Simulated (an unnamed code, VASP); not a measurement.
## Cross-check of NiF2 (1T-NiF2 bilayer, AB) between VASP and the unnamed code

Aim: how closely do two programs agree when they are given the same cell, functional and k mesh? Of the first pair: The structure shown is the start of the unnamed-code relaxation below; VASP solves that cell, so the two are compared at the walk's first step.

Calculated with the unnamed code; plane waves, with VASP 6.6.1 beside it; PBE with D3(BJ).

**1. Set-up**

The cell holds 6 atoms: 4 F and 2 Ni. Cell: a = 2.465 Å, b = 2.465 Å, c = 37.594 Å, α = 90.0°, β = 90.0°, γ = 120.0°. Vacuum lies along c. The height across the vacuum is the one that the program set for its solve, not the one typed.

**2. The unnamed code: relaxation, PBE with D3(BJ)**

The unnamed code runs on its PAW soft_1 files.

The two programs are compared at the cell with which this relaxation starts, whose forces are those of its first step.

input.yaml reads:

```yaml
crystal:
  lattice:
    - [2.464748, 0.0, 0.0]
    - [-1.232374, 2.1345343819, 0.0]
    - [0.0, 0.0, 24.8968173949]
  atoms:
    - { symbol: F, position: [0.6666666667, 0.3333333333, 0.3614919874] }
    - { symbol: Ni, position: [0.0, 0.0, 0.4036340946], spin: 2.0 }
    - { symbol: F, position: [0.3333333333, 0.6666666667, 0.4457762019] }
    - { symbol: F, position: [0.0, 0.0, 0.5542237981] }
    - { symbol: Ni, position: [0.3333333333, 0.6666666667, 0.5963659054], spin: -2.0 }
    - { symbol: F, position: [0.6666666667, 0.3333333333, 0.6385080126] }
  periodic: [true, true, false]
magnetization:
  spin_polarized: true
kpoints:
  mp_grid: { grid: [15, 15, 1] }
hamiltonian:
  xc: pbe
  dispersion: d3bj
  pseudopotentials: { kind: paw, paw: { folder: soft_1 } }
scf:
  occupations: { method: fermi_dirac, width: 0.05 }
relax:
  f_tol: 0.01
  max_steps: 90
  cell: {}
```

Launch:

```sh
$ dft run input.yaml --threads 4 --pin off --max-ram 8192MiB --backend cpu --events-out ev --progress --plain --runs-dir out
```

Numbers of over 12 decimals in the logs are rounded to 6 here.

Log:

```text
Warning: crystal.periodic: the lattice vector that does not repeat stood 0.000° off the slab's normal, 24.897 Å along it as the deck builds it. The run solves the slab on a vector along the normal, 37.594 Å long, with every atom where it was (on the deck's vector they left 18.00 Å outside them, and the widest stretch free of ions among them is 2.70 Å). A fractional position that the run reports is one of the run's ce [...]
crystal.periodic: the lattice vector that does not repeat stood 0.000° off the slab's normal, 24.897 Å along it as the deck builds it. The run solves the slab on a vector along the normal, 37.594 Å long, with every atom where it was (on the deck's vector they left 18.00 Å outside them, and the widest stretch free of ions among them is 2.70 Å). A fractional position that the run reports is one of the run's cell, which [...]
Engine: dft, aarch64-unknown-linux-gnu
Pseudopotentials: kind: paw
Pseudopotential: F, paw, valence charge 7, recommended cutoff 420 eV (normal), soft_1/F.paw
Pseudopotential: Ni, paw, valence charge 18, recommended cutoff 420 eV (normal), soft_1/Ni.paw
Functional definition: PBE
  parameter kappa = 0.804
  parameter beta = 0.066725
  exchange = pbe_x(kappa = kappa, mu = beta*pi^2/3)
  correlation = pbe_c(beta = beta)
Crystal: 6 atoms, lattice volume = 197.783 Å³
Basis set: ecut = 420 eV, 3731 PW (Γ), exchange–correlation on 36×36×512 points (8 copies of the dense FFT grid, shifted against one another)
Bands: 41, of which v1, the nominal top of the filled ones, is band 32 counted from 1 (31 counted from 0)
Symmetry: 6 space group operations
Space group: P3m1 (ITA 156), of the structure as read, at distance tolerance 5.8e-5 Å
Magnetic group: BNS 164.87 (UNI 1317), of the structure as read, at distance tolerance 5.8e-5 Å
k-points: 27 of 225 (time reversal used)
Non-local potential: F, projectors of the file, l = 0: 2, l = 1: 2, l = 2: 1
Non-local potential: Ni, projectors of the file, l = 0: 3, l = 1: 2, l = 2: 3, l = 3: 1
PAW form: soft (Blöchl's): semilocal exchange-correlation on the pseudo side does not see the compensation charge
PAW one-centre angular grid: F, 110 points (default); XC on 64 Gauss nodes
PAW one-centre angular grid: Ni, 590 points (default); XC on 64 Gauss nodes
Initial density: superposition of atomic densities (neutral atoms: chi_scale 0, normalization atom)
Starting moments: Σ|m| = 4 μB on 2 of 6 sites
Starting magnetic order: antiferromagnet; an inversion exchanges its spin sublattices: spin-degenerate at every k-point
Initial wavefunctions: pseudopotential atomic-orbital guess
[...]
spin=Collinear: Resta preconditioning applied to the charge; magnetization (m = ρ↑ − ρ↓) channel mixes plain (no charge-response kernel on spin).
SCF iter   2: F=—  HF=-14912.207572 eV  |F-HF|=—  |Δ(HF+E_count)|=   1.96e-6  Δρ=6.59e-6 (↑6.59e-6 ↓6.59e-6)  dr2=1.39e-7  dr2_m=4.58e-8  M=0.000 μB ∫|m|=4.074 μB  β_m=0.52  ethr=2.08e-9  ⟨swp⟩=2.2  Hψ=3475  notcnv=0
SCF iter   3: F=—  HF=-14912.207573 eV  |F-HF|=—  |Δ(HF+E_count)|=   4.89e-7  Δρ=3.69e-6 (↑3.69e-6 ↓3.69e-6)  dr2=5.96e-8  dr2_m=2.10e-8  M=0.000 μB ∫|m|=4.074 μB  β_m=0.70  ethr=2.17e-10  ⟨swp⟩=3.0  Hψ=4317  notcnv=0
SCF iter   4: F=—  HF=-14912.207573 eV  |F-HF|=—  |Δ(HF+E_count)|=   3.40e-7  Δρ=2.21e-6 (↑2.21e-6 ↓2.19e-6)  dr2=9.11e-9  dr2_m=7.89e-9  M=0.000 μB ∫|m|=4.074 μB  β_m=0.78  ethr=9.31e-11  ⟨swp⟩=2.6  Hψ=4313  notcnv=0
SCF iter   5: F=—  HF=-14912.207573 eV  |F-HF|=—  |Δ(HF+E_count)|=   2.94e-8  Δρ=2.01e-6 (↑2.00e-6 ↓2.01e-6)  dr2=2.52e-8  dr2_m=2.70e-9  M=0.000 μB ∫|m|=4.073 μB  β_m=0.70  ethr=1.42e-11  ⟨swp⟩=2.9  Hψ=4720  notcnv=0
SCF iter   6: F=—  HF=-14912.207573 eV  |F-HF|=—  |Δ(HF+E_count)|=   2.42e-9  Δρ=4.04e-7 (↑4.01e-7 ↓4.04e-7)  dr2=5.54e-10  dr2_m=1.61e-10  M=0.000 μB ∫|m|=4.073 μB  β_m=0.72  ethr=1.42e-11  ⟨swp⟩=2.6  Hψ=4313  notcnv=0
SCF iter   7: F=-14912.207573 eV  HF=-14912.207573 eV  |F-HF|=2.95e-10  |Δ(HF+E_count)|=  9.82e-11  Δρ=1.21e-7 (↑1.19e-7 ↓1.21e-7)  dr2=8.45e-11  dr2_m=5.80e-12  M=0.000 μB ∫|m|=4.073 μB  ethr=1.00e-12  ⟨swp⟩=2.9  Hψ=9514  notcnv=0
SCF 19 converged in 7 iterations: F = -14912.207573 eV  dr2 = 8.45e-11
relax step  19: F+E_penalty+E_count = -14912.20757306 eV  Δ(F+E_penalty+E_count) = +8.768e-5 eV  max|allowed force component| = 1.401e-3 eV/Å  Δτ_max = 0.0003 Å  P = -0.003 N/m  Ω = 310.727 Å³  energy of the carried Pulay correction = -9.309e-5 eV  fix = [c, alpha, beta]  reactions: c -0.000 N/m  (7 SCF iters, dr2 threshold 2.34e-9 eV, accepted)
iter 1 solved again at ethr=7.10e-7 eV; its pass at ethr=3.10e-3 eV (dr2=4.54e-4 eV) is discarded
SCF iter   1: F=—  HF=-14912.206934 eV  |F-HF|=—  |Δ(HF+E_count)|=         —  Δρ=1.62e-5 (↑1.62e-5 ↓1.62e-5)  dr2=6.39e-8  dr2_m=1.41e-7  M=0.000 μB ∫|m|=4.073 μB  β_m=0.65  ethr=7.10e-7  ⟨swp⟩=4.8  Hψ=21115  notcnv=0
eigensolver tolerance schedule: the retry pair's looser diagonalisation over-reported the residual by 7100.89 of it (diagonalisation noise at an unbounded share of the residual, at the tolerance the schedule requests for it); recorded, not acted on — ethr = c·dr2/N_el stays at c = 1.0e-1
preconditioner: auto → Resta (q_TF=auto, 2.097 Å⁻¹)  ε∞=2.1  [insulator: Δε(μ)=1.534 eV  Ē_g=13.817 eV  σ=0.050 eV  W_gap=1.00  n_scr=24 (ndim 8)  ℏωp=14.6 eV  f_vac=0.769  D(μ)=0.00/eV (n_scr^D=0)  ε∞_Penn≈2.1  vacuum switching on, ρ_ref=1.4e-2 e/Å³]
spin=Collinear: Resta preconditioning applied to the charge; magnetization (m = ρ↑ − ρ↓) channel mixes plain (no charge-response kernel on spin).
SCF iter   2: F=—  HF=-14912.207503 eV  |F-HF|=—  |Δ(HF+E_count)|=   5.68e-4  Δρ=6.09e-6 (↑6.09e-6 ↓6.08e-6)  dr2=4.50e-8  dr2_m=1.74e-8  M=0.000 μB ∫|m|=4.073 μB  β_m=0.57  ethr=9.99e-11  ⟨swp⟩=5.2  Hψ=7345  notcnv=0
SCF iter   3: F=—  HF=-14912.207590 eV  |F-HF|=—  |Δ(HF+E_count)|=   8.77e-5  Δρ=3.03e-6 (↑3.03e-6 ↓3.02e-6)  dr2=1.30e-8  dr2_m=3.94e-9  M=-0.000 μB ∫|m|=4.073 μB  β_m=0.53  ethr=7.03e-11  ⟨swp⟩=2.8  Hψ=4130  notcnv=0
SCF iter   4: F=—  HF=-14912.207638 eV  |F-HF|=—  |Δ(HF+E_count)|=   4.73e-5  Δρ=2.97e-7 (↑2.97e-7 ↓2.93e-7)  dr2=2.83e-10  dr2_m=4.26e-11  M=0.000 μB ∫|m|=4.073 μB  β_m=0.57  ethr=2.03e-11  ⟨swp⟩=3.3  Hψ=5077  notcnv=0
SCF iter   5: F=—  HF=-14912.207675 eV  |F-HF|=—  |Δ(HF+E_count)|=   3.70e-5  Δρ=1.09e-7 (↑1.09e-7 ↓1.04e-7)  dr2=8.76e-11  dr2_m=1.38e-11  M=0.000 μB ∫|m|=4.073 μB  β_m=0.73  ethr=1.00e-12  ⟨swp⟩=3.9  Hψ=5412  notcnv=0
SCF iter   6: F=—  HF=-14912.207675 eV  |F-HF|=—  |Δ(HF+E_count)|=   6.02e-8  Δρ=5.10e-8 (↑4.72e-8 ↓5.10e-8)  dr2=8.71e-12  dr2_m=3.57e-12  M=0.000 μB ∫|m|=4.073 μB  β_m=0.80  ethr=1.00e-12  ⟨swp⟩=2.1  Hψ=3033  notcnv=0
iter 7 met the thresholds in force, and the SCF goes on: an eigenvalue changes by 0.29 meV, over its tolerance of 0.05 meV (output.eigenvalues, Limitations)
SCF iter   7: F=-14912.207675 eV  HF=-14912.207675 eV  |F-HF|=4.97e-10  |Δ(HF+E_count)|=   2.81e-8  Δρ=3.94e-8 (↑3.94e-8 ↓2.62e-8)  dr2=5.60e-12  dr2_m=1.60e-12  M=0.000 μB ∫|m|=4.073 μB  β_m=0.84  ethr=1.00e-12  ⟨swp⟩=6.9  Hψ=12245  notcnv=0
iter 8 met the thresholds in force, and the SCF goes on: an eigenvalue changes by 0.10 meV, over its tolerance of 0.05 meV (output.eigenvalues, Limitations)
SCF iter   8: F=-14912.207675 eV  HF=-14912.207675 eV  |F-HF|=1.75e-10  |Δ(HF+E_count)|=  1.82e-10  Δρ=3.25e-8 (↑1.47e-8 ↓3.25e-8)  dr2=4.00e-12  dr2_m=4.05e-13  M=0.000 μB ∫|m|=4.073 μB  β_m=1.00  ethr=1.00e-12  ⟨swp⟩=6.3  Hψ=11531  notcnv=0
Mixer restart at iter 8: flushing history
SCF iter   9: F=-14912.207675 eV  HF=-14912.207675 eV  |F-HF|=1.46e-10  |Δ(HF+E_count)|=  8.00e-11  Δρ=5.85e-8 (↑4.94e-8 ↓5.85e-8)  dr2=2.18e-11  dr2_m=4.02e-13  M=-0.000 μB ∫|m|=4.073 μB  β_m=1.00  ethr=1.00e-12  ⟨swp⟩=6.8  Hψ=11993  notcnv=0  κ⁻¹=1.0e0(r=1)
SCF iter  10: F=-14912.207675 eV  HF=-14912.207675 eV  |F-HF|=5.82e-11  |Δ(HF+E_count)|=  1.20e-10  Δρ=5.59e-9 (↑2.30e-9 ↓5.59e-9)  dr2=9.15e-14  dr2_m=2.23e-14  M=0.000 μB ∫|m|=4.073 μB  ethr=1.00e-12  ⟨swp⟩=5.7  Hψ=10521  notcnv=0
SCF 20 converged in 10 iterations: F = -14912.207675 eV  dr2 = 9.15e-14
relax step  20: F+E_penalty+E_count = -14912.20767467 eV  Δ(F+E_penalty+E_count) = -1.016e-4 eV  max|allowed force component| = 1.398e-3 eV/Å  Δτ_max = 0.0000 Å  P = -0.003 N/m  Ω = 310.727 Å³  fix = [c, alpha, beta]  reactions: c -0.000 N/m  stress off target by 2.63e-3 N/m on what of the cell is left free  SCF on the basis re-selected at this cell (its energy is not comparable with the rows above)  (10 SCF iters)
basis re-selected at this cell: Δ(F+E_penalty+E_count) = -1.016e-4 eV, ΔP = +0.001 N/m vs the last step (what re-selecting the basis moved, of the pressure what is left beyond the Pulay correction that the steps carried, after the strain that the cell walked since its last selection, with what the two solves' SCF thresholds leave and, on support functions, any second-order correction that the steps lacked; it is no m [...]
SCF converged after 10 iterations
an eigenvalue changed by more than its tolerance at an iteration that met the thresholds in force, so the SCF went on 2 times, its first undamped step at iteration 8: the last check found none over its tolerance
Magnetization: 0.0000 μB (32.0000 up, 32.0000 down)
Absolute magnetization: 4.0641 μB (∫|ρ↑−ρ↓|, with the PAW one-centre terms)
Spin contamination: 2.0026 ħ² per cell (⟨S²⟩ above its minimum at these occupations)
Per-site moments (μB) at R_I (Å): [(0.145819, 0.840450), (1.650203, 0.839049), (0.144339, 0.839049), (-0.144339, 0.839049), (-1.650203, 0.839049), (-0.145819, 0.840450)]
Free energy (F): -14912.207675 eV
Harris-Foulkes:  -14912.207675 eV  (|F-HF|=5.82e-11)
Internal energy: -14912.207675 eV  (E = F + TS)
E sigma→0 (E₀):  -14912.207675 eV
Entropy (-TS):   -0.000000 eV (-0.000 meV/atom)
Fermi energy:    -6.444139 eV
--- Per-component energies (eV) ---
  E_band       = -1940.298921
  E_kinetic    = 1447.381591
  E_local      = -312138.113251  (includes V_loc(G=0)·N_el)
  E_nonlocal   = 125.694774
  E_hartree    = 155394.917192
  E_xc         = -525.544306
  E_vxc        = -675.144438  (∫ρ·V_xc dr)
  E_paw        = -4135.551680  (= ΣΔE_a)
  E_vpaw       = -1489.956877  (= ΣTr[D̂ρ^β])
  E_aug_tail   = 0.004879  (compensation charges beyond the density's cutoff)
  E_ewald      = 144919.573826
  E_disp       = -0.570700  (pairwise vdW)
  E_smearing   = -0.000000  (= −TS)
  E_closure    = 0.000000  (closes the sum)
  Σ components = -14912.207675   (vs F -14912.207675, Δ=0.00e0)
--- Forces (eV/Å), atoms counted from 1 ---
  atom   1  F      0.00000000     0.00000000    -0.00026881
  atom   2  Ni     0.00000000     0.00000000     0.00139120
  atom   3  F     -0.00000000    -0.00000000    -0.00115362
  atom   4  F      0.00000000     0.00000000     0.00115674
  atom   5  Ni    -0.00000000    -0.00000000    -0.00139827
  atom   6  F     -0.00000000    -0.00000000     0.00027185
  max |Σ_I F_I| component: 9.15e-7 eV/Å
--- 2D stress c σ (N/m, compression-positive) ---
       -0.002626       0.000000      -0.000000
        0.000000      -0.002626       0.000000
       -0.000000       0.000000      -0.000000
  P = ½ c Tr σ = -0.0026 N/m
--- Relaxed structure (16 steps of the walk, 16 accepted, 4 SCFs on fresh bases) ---
  F+E_penalty+E_count = -14912.20767467 eV   max|allowed force component| = 1.398e-3 eV/Å   (the final SCF, on the basis selected at the relaxed cell)
  cell:  # Å, volume = 310.7272 Å³
    - [3.089350, 0, 0]
    - [-1.544675, 2.675456, 0]
    - [0, 0, 37.593635]
  atoms:
    - { symbol: F, position: [0.666667, 0.333333, 0.246409] }
    - { symbol: Ni, position: [0, 0, 0.272605] }
    - { symbol: F, position: [0.333333, 0.666667, 0.298614] }
    - { symbol: F, position: [0, 0, 0.363648] }
    - { symbol: Ni, position: [0.333333, 0.666667, 0.389657] }
    - { symbol: F, position: [0.666667, 0.333333, 0.415853] }
```

Wall time 5.9 min (4 threads of Arm Neoverse V1, shared host); peak memory 1 GiB.

Reading the cycles: dr2 is the Hartree energy of the density residual (eV), the measure of convergence; HF is the Harris–Foulkes estimate of the energy, which meets the free energy F at convergence.

(Continued in part 2 of 2.)

[Lines on the potential files, build, host, timing and source positions are cut from VASP's logs without a mark.]

[Logs are printed without paths, hosts, clocks, repeated set-up lines and the standing remarks that a program may print on its own settings, such as how far it seeks lower states.]

[Hosts, paths, dates, database ids (printed as entryN), source tags and the programs' standing remarks are cut or masked in the printed files.]

[VASP runs that did not converge can be left out without a line of their own.]
